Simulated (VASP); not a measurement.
OSZICAR of a VASP run on Sn (diamond):

### OSZICAR
```
       N       E                     dE             d eps       ncg     rms          rms(c)
DAV:   1     0.210724705983E+03    0.21072E+03   -0.14922E+04  1260   0.203E+03
DAV:   2     0.192398236851E+02   -0.19148E+03   -0.18971E+03  1260   0.423E+02
DAV:   3    -0.146799938690E+00   -0.19387E+02   -0.19202E+02  1434   0.146E+02
DAV:   4    -0.792357274869E+00   -0.64556E+00   -0.64470E+00  1368   0.289E+01
DAV:   5    -0.820996100801E+00   -0.28639E-01   -0.28637E-01  1692   0.569E+00    0.200E+00
DAV:   6    -0.784878035366E+00    0.36118E-01   -0.38186E-02  1318   0.209E+00    0.116E+00
DAV:   7    -0.764058863249E+00    0.20819E-01   -0.78999E-02  1324   0.231E+00    0.161E-01
DAV:   8    -0.764363086867E+00   -0.30422E-03   -0.34312E-03  1514   0.706E-01    0.571E-02
DAV:   9    -0.764408432830E+00   -0.45346E-04   -0.40214E-04  1620   0.159E-01    0.127E-02
DAV:  10    -0.764403780870E+00    0.46520E-05   -0.19869E-05  1402   0.580E-02    0.452E-03
DAV:  11    -0.764404699326E+00   -0.91846E-06   -0.27663E-06  1304   0.150E-02    0.105E-03
DAV:  12    -0.764405274462E+00   -0.57514E-06   -0.24625E-07  1176   0.456E-03    0.284E-04
DAV:  13    -0.764405317653E+00   -0.43191E-07   -0.19204E-08   648   0.162E-03
   1 F= -.76440532E+00 E0= -.76403877E+00  d E =-.109963E-02
```

Task: Which electronic solver shows in the log?

Result: It is blocked Davidson (ALGO = Normal, or the opening steps of other solvers). The INCAR had ALGO = Normal.

Task: Can the final energy be trusted as converged?

Result: The run converged. It stopped with EDIFF = 1E-7, NELM = 100 (vdW-DF2, plane waves, VASP's PBE PAW potentials (set 64)).

The compound is Sn in the diamond structure, grey tin, stable below 13 °C. This cell is one point of a volume scan, at 1.06 of the reference volume.
